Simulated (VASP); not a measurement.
Method: PBE GGA, VASP's PBE PAW potentials (set 64) (plane waves; VASP).

The input files of a VASP run:

**POSCAR**
```
ReW52
1
    9.5173488694    -0.0000000000    -0.0000000000
   -0.0000000000     9.5173488694     0.0000000000
    0.0000000000     0.0000000000     9.5173488694
W Re
52 1
Direct
  0.0023630000   0.0029650000   0.0023370000
  0.3335290000  -0.0016920000  -0.0030920000
  0.6662270000  -0.0006180000   0.0001440000
 -0.0001370000   0.3336840000   0.0002750000
  0.0016510000   0.0013440000   0.3340910000
  0.1661990000   0.1653320000   0.1696660000
  0.3322810000   0.3315540000  -0.0027480000
  0.3363890000  -0.0023550000   0.3322080000
  0.4972840000   0.1649250000   0.1659930000
  0.6691740000   0.3323550000   0.0030680000
  0.6636840000  -0.0009390000   0.3325800000
  0.8350050000   0.1694440000   0.1655250000
 -0.0004270000   0.6652120000   0.0019050000
  0.0008750000   0.3306040000   0.3339890000
  0.1685370000   0.4970380000   0.1663850000
  0.3351700000   0.6697590000   0.0005310000
 -0.0029180000  -0.0003390000   0.6646930000
  0.1674710000   0.1648650000   0.4977910000
  0.5027830000   0.5028060000   0.1658740000
  0.6672730000   0.6676920000   0.0000670000
  0.3331490000  -0.0031080000   0.6639320000
  0.4995870000   0.1662330000   0.4980120000
  0.6668550000   0.3339600000   0.3347320000
  0.8321080000   0.4993950000   0.1687100000
  0.6672180000   0.0013070000   0.6667340000
  0.8354220000   0.1680630000   0.5023180000
 -0.0018770000   0.6653920000   0.3331800000
  0.1666260000   0.8340150000   0.1686850000
  0.0001750000   0.3361130000   0.6680800000
  0.1646330000   0.5007580000   0.5003940000
  0.3350000000   0.6686070000   0.3320590000
  0.4977110000   0.8341900000   0.1635550000
  0.1684930000   0.1666800000   0.8364800000
  0.3363970000   0.3316060000   0.6688820000
  0.6686470000   0.6649970000   0.3343260000
  0.8363530000   0.8347990000   0.1641070000
  0.5000040000   0.1664280000   0.8301730000
  0.6697610000   0.3357230000   0.6648770000
  0.8340000000   0.4998220000   0.4991080000
  0.8335190000   0.1670770000   0.8354440000
 -0.0027670000   0.6673400000   0.6666900000
  0.1645170000   0.8310890000   0.5008720000
  0.1690900000   0.4970430000   0.8328780000
  0.3357250000   0.6665180000   0.6658290000
  0.4983590000   0.8304740000   0.4979440000
  0.5003590000   0.5001900000   0.8336130000
  0.6653950000   0.6689790000   0.6688630000
  0.8331160000   0.8349240000   0.5017950000
  0.8324990000   0.4979580000   0.8317690000
  0.1650030000   0.8326490000   0.8302140000
  0.4986130000   0.8335680000   0.8328460000
  0.8335350000   0.8348530000   0.8360630000
  0.3335620000   0.3308040000   0.3347960000
```

File KPOINTS:
```
Regular mesh
0
M
 2 2 2
```

**INCAR**
```
! general
SYSTEM   =  ReW52
PREC     =  Normal
ENCUT    =  400   ! plane-wave cut-off (eV)
LREAL    =  Auto
LASPH    =  .True.   ! aspherical one-centre terms
ISYM     =  0

! electronic loop
EDIFF    =  1E-5   ! SCF stop (eV)
NELM     =  100
NELMIN   =  4
ALGO     =  Fast
LMAXMIX  =  6   ! l cut-off of mixed one-centre charges

! smearing
ISMEAR   =  1   ! Methfessel-Paxton
SIGMA    =  0.1   ! width (eV)

! functional
GGA      =  PE   ! PBE

! ions
IBRION   =  2
NSW      =  60
ISIF     =  2   ! forces and stress, cell fixed
EDIFFG   =  -0.03

! output
LWAVE    =  .False.
LCHARG   =  .False.
```

POTCAR, in this order: W Re (PBE.64 set). Program: vasp_std.

The resulting files:

### OSZICAR
```
...
DAV:   2    -0.521850567199E+03   -0.14353E+04   -0.13568E+04  2392   0.335E+02
DAV:   3    -0.707320768163E+03   -0.18547E+03   -0.17666E+03  2824   0.771E+01
DAV:   4    -0.720528718273E+03   -0.13208E+02   -0.12684E+02  2386   0.201E+01
DAV:   5    -0.721797876852E+03   -0.12692E+01   -0.12180E+01  2488   0.618E+00    0.147E+02
RMM:   6    -0.695287238549E+03    0.26511E+02   -0.22590E+01  2175   0.162E+01    0.647E+01
RMM:   7    -0.684740393393E+03    0.10547E+02   -0.34133E+01  2159   0.113E+01    0.623E+00
RMM:   8    -0.684888498472E+03   -0.14811E+00   -0.70275E+00  2221   0.798E+00    0.109E+01
RMM:   9    -0.685080518161E+03   -0.19202E+00   -0.30784E+00  2469   0.316E+00    0.185E+00
RMM:  10    -0.685071593662E+03    0.89245E-02   -0.46497E-01  2257   0.190E+00    0.432E+00
RMM:  11    -0.685081017025E+03   -0.94234E-02   -0.25381E-01  2286   0.940E-01    0.164E+00
RMM:  12    -0.685089108816E+03   -0.80918E-02   -0.93361E-02  2611   0.418E-01    0.724E-01
RMM:  13    -0.685091260092E+03   -0.21513E-02   -0.29047E-02  2582   0.196E-01    0.673E-01
RMM:  14    -0.685091791711E+03   -0.53162E-03   -0.78346E-03  2461   0.116E-01    0.573E-01
RMM:  15    -0.685092182633E+03   -0.39092E-03   -0.52271E-03  2397   0.748E-02    0.316E-01
RMM:  16    -0.685092345046E+03   -0.16241E-03   -0.17136E-03  2188   0.453E-02    0.226E-01
RMM:  17    -0.685092447368E+03   -0.10232E-03   -0.10640E-03  1220   0.444E-02    0.143E-01
RMM:  18    -0.685092489897E+03   -0.42529E-04   -0.41654E-04  1107   0.590E-02    0.114E-01
RMM:  19    -0.685092520924E+03   -0.31026E-04   -0.30752E-04  1095   0.716E-02    0.804E-02
RMM:  20    -0.685092536830E+03   -0.15906E-04   -0.15129E-04  1185   0.827E-02    0.509E-02
RMM:  21    -0.685092547728E+03   -0.10898E-04   -0.10296E-04  1109   0.792E-02    0.461E-02
RMM:  22    -0.685092553802E+03   -0.60739E-05   -0.50079E-05  1073   0.891E-02
   1 F= -.68509255E+03 E0= -.68509345E+03  d E =-.685093E+03
       N       E                     dE             d eps       ncg     rms          rms(c)
DAV:   1    -0.685088312402E+03    0.42353E-02   -0.12845E+02  1542   0.219E+01    0.280E+00
RMM:   2    -0.685483343022E+03   -0.39503E+00   -0.46202E+00  2176   0.599E+00    0.197E+00
RMM:   3    -0.685585051941E+03   -0.10171E+00   -0.11952E+00  2420   0.178E+00    0.134E+00
RMM:   4    -0.685603852768E+03   -0.18801E-01   -0.35059E-01  2604   0.868E-01    0.773E-01
RMM:   5    -0.685607067135E+03   -0.32144E-02   -0.77759E-02  2443   0.488E-01    0.280E-01
RMM:   6    -0.685608765320E+03   -0.16982E-02   -0.25392E-02  2487   0.299E-01    0.152E-01
RMM:   7    -0.685609735439E+03   -0.97012E-03   -0.11057E-02  2680   0.125E-01    0.835E-02
RMM:   8    -0.685609891065E+03   -0.15563E-03   -0.26420E-03  2295   0.612E-02    0.406E-02
RMM:   9    -0.685609980951E+03   -0.89886E-04   -0.10262E-03  1594   0.506E-02    0.445E-02
RMM:  10    -0.685610031943E+03   -0.50992E-04   -0.51045E-04  1192   0.645E-02    0.346E-02
RMM:  11    -0.685610049521E+03   -0.17578E-04   -0.18405E-04  1137   0.798E-02    0.502E-02
RMM:  12    -0.685610059722E+03   -0.10200E-04   -0.10571E-04  1105   0.959E-02    0.531E-02
RMM:  13    -0.685610067077E+03   -0.73552E-05   -0.73210E-05  1222   0.109E-01
   2 F= -.68561007E+03 E0= -.68560454E+03  d E =-.517513E+00
       N       E                     dE             d eps       ncg     rms          rms(c)
DAV:   1    -0.685610099183E+03   -0.39461E-04   -0.14839E-03  2472   0.123E-01    0.900E-03
RMM:   2    -0.685610100202E+03   -0.10196E-05   -0.29134E-05  1026   0.178E-02    0.403E-02
RMM:   3    -0.685610100439E+03   -0.23666E-06   -0.21438E-06   930   0.526E-02    0.320E-02
RMM:   4    -0.685610099722E+03    0.71741E-06    0.31419E-06   912   0.690E-02
   3 F= -.68561010E+03 E0= -.68560455E+03  d E =-.517546E+00
       N       E                     dE             d eps       ncg     rms          rms(c)
DAV:   1    -0.685614108582E+03   -0.40081E-02   -0.91489E+00  1744   0.592E+00    0.621E-01
RMM:   2    -0.685642779081E+03   -0.28670E-01   -0.32507E-01  2159   0.157E+00    0.524E-01
RMM:   3    -0.685649307678E+03   -0.65286E-02   -0.79428E-02  2398   0.469E-01    0.369E-01
RMM:   4    -0.685650221461E+03   -0.91378E-03   -0.22972E-02  2563   0.229E-01    0.208E-01
RMM:   5    -0.685650429171E+03   -0.20771E-03   -0.51770E-03  2384   0.146E-01    0.822E-02
RMM:   6    -0.685650553474E+03   -0.12430E-03   -0.18255E-03  2483   0.839E-02    0.400E-02
RMM:   7    -0.685650592572E+03   -0.39098E-04   -0.59922E-04  1982   0.378E-02    0.258E-02
RMM:   8    -0.685650595591E+03   -0.30194E-05   -0.10593E-04  1150   0.494E-02    0.185E-02
RMM:   9    -0.685650596162E+03   -0.57069E-06   -0.31460E-05  1029   0.638E-02
   4 F= -.68565060E+03 E0= -.68564449E+03  d E =-.404964E-01
       N       E                     dE             d eps       ncg     rms          rms(c)
DAV:   1    -0.685650413927E+03    0.18166E-03   -0.29368E-01  1792   0.106E+00    0.992E-02
RMM:   2    -0.685651347135E+03   -0.93321E-03   -0.10589E-02  2165   0.275E-01    0.953E-02
RMM:   3    -0.685651600011E+03   -0.25288E-03   -0.29458E-03  2416   0.964E-02    0.709E-02
RMM:   4    -0.685651633402E+03   -0.33391E-04   -0.83065E-04  2441   0.433E-02    0.401E-02
RMM:   5    -0.685651632463E+03    0.93890E-06   -0.12535E-04  1267   0.461E-02    0.176E-02
RMM:   6    -0.685651635264E+03   -0.28002E-05   -0.37548E-05  1039   0.712E-02
   5 F= -.68565164E+03 E0= -.68564545E+03  d E =-.415355E-01
       N       E                     dE             d eps       ncg     rms          rms(c)
DAV:   1    -0.685652150717E+03   -0.51825E-03   -0.10188E+00  1680   0.198E+00    0.183E-01
RMM:   2    -0.685655317624E+03   -0.31669E-02   -0.36143E-02  2157   0.511E-01    0.161E-01
RMM:   3    -0.685656068221E+03   -0.75060E-03   -0.90369E-03  2409   0.156E-01    0.112E-01
RMM:   4    -0.685656170343E+03   -0.10212E-03   -0.25304E-03  2557   0.744E-02    0.541E-02
RMM:   5    -0.685656201513E+03   -0.31170E-04   -0.54126E-04  2367   0.418E-02    0.202E-02
RMM:   6    -0.685656208100E+03   -0.65873E-05   -0.10201E-04  1486   0.485E-02    0.129E-02
RMM:   7    -0.685656211670E+03   -0.35694E-05   -0.46948E-05  1150   0.579E-02
   6 F= -.68565621E+03 E0= -.68565033E+03  d E =-.457641E-02
       N       E                     dE             d eps       ncg     rms          rms(c)
DAV:   1    -0.685656333834E+03   -0.12573E-03   -0.48269E-02  2128   0.434E-01    0.362E-02
RMM:   2    -0.685656416253E+03   -0.82419E-04   -0.10796E-03  2162   0.795E-02    0.393E-02
RMM:   3    -0.685656451523E+03   -0.35270E-04   -0.40124E-04  2446   0.348E-02    0.270E-02
RMM:   4    -0.685656451469E+03    0.53857E-07   -0.66611E-05  1290   0.233E-02
   7 F= -.68565645E+03 E0= -.68565064E+03  d E =-.481621E-02
       N       E                     dE             d eps       ncg     rms          rms(c)
DAV:   1    -0.685656470799E+03   -0.19276E-04   -0.41854E-03  2394   0.141E-01    0.125E-02
RMM:   2    -0.685656474688E+03   -0.38882E-05   -0.83983E-05  1991   0.185E-02    0.179E-02
RMM:   3    -0.685656475853E+03   -0.11653E-05   -0.16290E-05   943   0.148E-02    0.106E-02
RMM:   4    -0.685656475355E+03    0.49758E-06   -0.42446E-08   889   0.254E-02
   8 F= -.68565648E+03 E0= -.68565068E+03  d E =-.484009E-02
       N       E                     dE             d eps       ncg     rms          rms(c)
DAV:   1    -0.685657135113E+03   -0.65926E-03   -0.26580E-01  2032   0.103E+00    0.773E-02
RMM:   2    -0.685657536836E+03   -0.40172E-03   -0.51057E-03  2139   0.176E-01    0.709E-02
RMM:   3    -0.685657640587E+03   -0.10375E-03   -0.14866E-03  2479   0.633E-02    0.465E-02
RMM:   4    -0.685657629257E+03    0.11329E-04   -0.30441E-04  1874   0.339E-02    0.129E-02
RMM:   5    -0.685657629891E+03   -0.63330E-06   -0.34647E-05  1045   0.623E-02
   9 F= -.68565763E+03 E0= -.68565176E+03  d E =-.115454E-02
```

**OUTCAR**
```
------------------------ aborting loop because EDIFF is reached ----------------------------------------
  FORCE on cell =-STRESS in cart. coord.  units (eV):
  Direction    XX          YY          ZZ          XY          YZ          ZX
  --------------------------------------------------------------------------------------
  Total      -11.3407358    -11.3144594    -11.3183980     -0.2590436     -0.2728237     -0.2616004
  in kB      -21.0767598    -21.0279252    -21.0352450     -0.4814326     -0.5070430     -0.4861844
  external PRESSURE =     -21.0466433 kB  Pullay stress =       0.0000000 kB
  volume of cell :      862.08
      direct lattice vectors                 reciprocal lattice vectors
     9.517348869  0.000000000  0.000000000     0.105071277  0.000000000  0.000000000
     0.000000000  9.517348869  0.000000000     0.000000000  0.105071277  0.000000000
     0.000000000  0.000000000  9.517348869     0.000000000  0.000000000  0.105071277
 POSITION                                       TOTAL-FORCE (eV/Angst)
 -----------------------------------------------------------------------------------
      9.51726      9.51447      9.51582         0.002616     -0.006863     -0.001923
      3.17469      9.51551      9.51532         0.002662      0.003262      0.005193
      6.34804      0.00045      9.51484         0.005357     -0.012928      0.007891
      0.00634      3.17117      0.00475        -0.012468      0.003232     -0.016050
      0.00304      9.51653      3.17322        -0.000176      0.000201     -0.003952
      1.60036      1.59436      1.59690        -0.007724      0.000768     -0.002245
      3.17589      3.16850      9.51294        -0.006558      0.002480      0.000606
      3.17326      9.50984      3.16833         0.002554      0.008722      0.010200
      4.76345      1.59372      1.59452        -0.006073      0.002160     -0.000488
      6.34672      3.17363      0.00457        -0.009327     -0.014097     -0.005425
      6.34335      0.00308      3.17120         0.006096     -0.001473      0.000787
      7.93523      1.59073      1.59226        -0.004794     -0.010831     -0.007343
      0.00191      6.34491      0.00102         0.000813     -0.001654     -0.005027
      0.00039      3.16965      3.17489        -0.007934     -0.003345     -0.013775
      1.59910      4.75812      1.59599        -0.003219      0.001233     -0.001087
      3.17606      6.33901      0.00142        -0.010290      0.009671      0.005673
      0.00023      9.51567      6.34664         0.001081     -0.005281     -0.006622
      1.59829      1.59213      4.75997        -0.002079      0.009805      0.001620
      4.75363      4.74836      1.62229        -0.000378      0.007992      0.010129
      6.34811      6.34562      0.00108         0.004541     -0.002996      0.002840
      3.17346      0.00025      6.33890         0.007087      0.006956      0.009938
      4.75269      1.62150      4.74951        -0.000517      0.004534      0.000166
      6.32326      3.20009      3.20121        -0.014338     -0.008779     -0.003876
      7.92514      4.75795      1.59804         0.003924     -0.001557     -0.015963
      6.34698      0.00170      6.34385         0.005121     -0.005467      0.006532
      7.92375      1.59542      4.75985         0.007416     -0.009572     -0.007125
      0.00566      6.34003      3.17459         0.001496      0.004344     -0.012664
      1.59296      7.92906      1.58915        -0.005828      0.001780      0.002018
      0.00676      3.17212      6.34498        -0.003644     -0.007428     -0.009755
      1.62601      4.74766      4.75106        -0.000361      0.006300     -0.003663
      3.20222      6.31695      3.19839         0.002167      0.002819      0.007247
      4.76008      7.91955      1.59211         0.010566      0.010498      0.007748
      1.59342      1.58800      7.93128        -0.000880      0.002531      0.002785
      3.20265      3.19747      6.31928         0.003485      0.004373      0.005941
      6.31942      6.31800      3.19150         0.002873     -0.005489      0.002568
      7.93113      7.92907      1.59025         0.008355      0.001058     -0.007867
      4.76114      1.59363      7.91993        -0.000890     -0.000039      0.009069
      6.32082      3.19223      6.31910        -0.003157     -0.000521     -0.004001
      7.90682      4.75907      4.76109        -0.010528     -0.003346     -0.009742
      7.93239      1.59086      7.93071         0.004188     -0.012445      0.000375
      0.00335      6.34353      6.34720        -0.004076      0.007867     -0.005904
      1.59534      7.91846      4.75755         0.006418      0.012430      0.005266
      1.59774      4.75640      7.92261         0.001492      0.001169      0.002581
      3.19356      6.31564      6.31638         0.004553      0.005981      0.006374
      4.76012      7.90368      4.75721         0.001931     -0.007065      0.004834
      4.76193      4.75837      7.90396         0.001634     -0.005615      0.000766
      6.32455      6.32266      6.32251        -0.001040     -0.001126      0.003881
      7.92419      7.92325      4.75931         0.013147      0.001519      0.002916
      7.92718      4.75967      7.92656        -0.002122     -0.010856     -0.011145
      1.59057      7.92691      7.92787         0.006209      0.005472      0.013027
      4.76103      7.92259      7.92131        -0.002388      0.008157      0.012813
      7.93040      7.93020      7.92992         0.013607     -0.007841     -0.000662
      3.18259      3.17565      3.17873        -0.010596      0.009304      0.004520
 -----------------------------------------------------------------------------------
    total drift:                                0.169839     -0.087059      0.016903
  FREE ENERGIE OF THE ION-ELECTRON SYSTEM (eV)
  ---------------------------------------------------
  free  energy   TOTEN  =      -685.6576298907 eV

  energy  without entropy=     -685.6400344354  energy(sigma->0) =     -685.65176474

 reached required accuracy - stopping structural energy minimisation
```
(Selected blocks of OUTCAR.)

**CONTCAR**
```
ReW52
   1.00000000000000
     9.5173488693999992    0.0000000000000000    0.0000000000000000
     0.0000000000000000    9.5173488693999992    0.0000000000000000
     0.0000000000000000    0.0000000000000000    9.5173488693999992
  W               Re
    52     1
Direct
     0.9999907175498165    0.9996976230125438    0.9998395724622798
     0.3335685804164288    0.9998073099682875    0.9997863575878357
     0.6669971839596044    0.0000469260460728    0.9997363877813772
     0.0006659872879760    0.3331991397486851    0.0004994615544677
     0.0003192585716108    0.9999141545675233    0.3334142776533370
     0.1681520366214067    0.1675219472041716    0.1677885538103136
     0.3336949613950415    0.3329185440444257    0.9995367327537913
     0.3334185878478526    0.9992112383943693    0.3329003199542971
     0.5005018654361276    0.1674538264585321    0.1675381842399303
     0.6668578724186278    0.3334571019847659    0.0004801010095638
     0.6665038390222909    0.0003233624076997    0.3332016585035213
     0.8337652303892997    0.1671399093102433    0.1673002735786958
     0.0002005360423963    0.6666674371347516    0.0001067981529879
     0.0000409152659819    0.3330393828351949    0.3335900444616913
     0.1680196878930808    0.4999418050320204    0.1676926035661002
     0.3337128518136054    0.6660474869193741    0.0001487945951559
     0.0000237439865904    0.9998235902306839    0.6668495729489956
     0.1679340612663180    0.1672867158009301    0.5001362046156587
     0.4994699064298895    0.4989161527492439    0.1704560904997894
     0.6670035086713443    0.6667423134410559    0.0001138492849873
     0.3334394551260108    0.0000266881279221    0.6660365264511786
     0.4993708229105605    0.1703734870762183    0.4990374083398748
     0.6643931660707877    0.3362377004573176    0.3363554840414666
     0.8327043138511355    0.4999236426112276    0.1679075910226552
     0.6668856152404803    0.0001782280116326    0.6665568548249493
     0.8325584715492020    0.1676325107683047    0.5001231193286740
     0.0005946023182031    0.6661552977023064    0.3335587137891374
     0.1673741179984224    0.8331169744012321    0.1669741327918222
     0.0007098063199451    0.3332983562708125    0.6666749909538892
     0.1708464613462838    0.4988428984248999    0.4991998846761868
     0.3364616179823552    0.6637302264615700    0.3360591946833696
     0.5001479929089959    0.8321176546967457    0.1672846727860221
     0.1674231264403897    0.1668533395797942    0.8333501357252061
     0.3365064245552297    0.3359626021071124    0.6639747464267886
     0.6639895718161006    0.6638401312046968    0.3353346623726798
     0.8333344613640004    0.8331171058164839    0.1670894286060768
     0.5002594309350415    0.1674442373527609    0.8321576148448967
     0.6641367227649820    0.3354115203268759    0.6639556990130252
     0.8307796624279897    0.5000410372715887    0.5002536033943976
     0.8334664790032462    0.1671536205842215    0.8332895976773024
     0.0003520297227421    0.6665226752829454    0.6669083597499811
     0.1676246968754480    0.8320022876065938    0.4998813613773925
     0.1678762747161668    0.4997614546222807    0.8324382947734047
     0.3355509387476845    0.6635919646330424    0.6636705760437720
     0.5001516445549331    0.8304498725893795    0.4998459112505278
     0.5003420592328224    0.4999679941454688    0.8304794281942979
     0.6645280629376823    0.6643296617793818    0.6643146161938520
     0.8326049389356401    0.8325058769656714    0.5000668446558861
     0.8329186892305145    0.5001043621264256    0.8328536131918302
     0.1671232315485362    0.8328902190396323    0.8329910752540931
     0.5002479767312018    0.8324362851433180    0.8323018370976771
     0.8332567414949039    0.8332367154263369    0.8332069931726512
     0.3343990600570555    0.3336694040952211    0.3339931882802897
```

OUTCAR:
```
 val. band max:        7.2515466499   @ k =   0.2500   0.2500   0.2500

 cond. band min:       7.4302684258   @ k =   0.2500   0.2500   0.2500


 Fermi energy:         7.4099896962

 k-point     1 :       0.2500    0.2500    0.2500
  band No.  band energies     occupation
      1      -1.5162      2.00000
      2      -0.3978      2.00000
      3      -0.3977      2.00000
      4      -0.2787      2.00000
      5       0.4836      2.00000
      6       0.4837      2.00000
      7       0.5976      2.00000
      8       1.4378      2.00000
      9       1.4382      2.00000
     10       1.4390      2.00000
     11       1.5037      2.00000
     12       1.5323      2.00000
     13       1.5331      2.00000
     14       1.5665      2.00000
     15       1.5696      2.00000
     16       1.6143      2.00000
     17       1.6146      2.00000
     18       1.6227      2.00000
     19       1.6230      2.00000
     20       1.7523      2.00000
     21       1.8015      2.00000
     22       1.8018      2.00000
     23       2.0319      2.00000
     24       2.1324      2.00000
     25       2.1326      2.00000
     26       2.4389      2.00000
     27       2.4392      2.00000
     28       2.4945      2.00000
     29       2.4946      2.00000
     30       2.4964      2.00000
     31       2.5159      2.00000
     32       2.5419      2.00000
     33       2.5421      2.00000
     34       2.6075      2.00000
     35       2.7320      2.00000
     36       2.7377      2.00000
     37       2.7379      2.00000
     38       2.7505      2.00000
     39       2.7678      2.00000
     40       2.7686      2.00000
     41       2.8349      2.00000
     42       2.8355      2.00000
     43       2.8583      2.00000
     44       2.9004      2.00000
     45       2.9021      2.00000
     46       2.9064      2.00000
     47       2.9691      2.00000
     48       2.9757      2.00000
     49       2.9760      2.00000
     50       3.0540      2.00000
     51       3.0863      2.00000
...
```

Unless said otherwise, spin-orbit coupling is left out, though it shifts the bands of the heavy elements here.

The cell is a supercell with a defect, built from W (bcc): Re on a W site next to an empty W site, an endpoint of Re's hop into that vacancy. The run is not spin-polarised, so no state with unpaired spins was tried. The cell is a metal with partly filled levels at the Fermi energy: the space between the printed "val. band max" and "cond. band min" comes from the coarse 2×2×2 mesh and is no band gap.
